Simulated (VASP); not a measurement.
As (relaxed from the fcc structure, space group Fm-3m): computed properties

Level of theory: PBEsol GGA, VASP's PBE PAW potentials (set 64) (plane waves; VASP).

```yaml
space_group: Fm-3m (225)
cell: a = b = c = 4.201 Å, α = β = γ = 90.00°
volume_per_atom: 18.53 Å³/atom
band gap (over mesh and band path): none (metal, semimetal or under 0.01 eV)
density: 6.71 g/cm³
C11: 22.5 GPa
C12: 125 GPa
C44: 4.8 GPa
```

```xyz
1
Lattice="0.0000 2.1004 2.1004 2.1004 0.0000 2.1004 2.1004 2.1004 0.0000" Properties=species:S:1:pos:R:3 pbc="T T T"
As     0.0000     0.0000     0.0000
```

Finite-difference elastic constants of metals are sensitive to mesh and smearing; shear constants can be off by tens of GPa.

The structure was generated: As was put into the fcc type (Fm-3m), which is not its known phase (rhombohedral grey arsenic). With C11 below C12, this fcc crystal is mechanically unstable against a tetragonal shear. It was relaxed first. Symmetry was kept, so distortions that lower it aren't found.
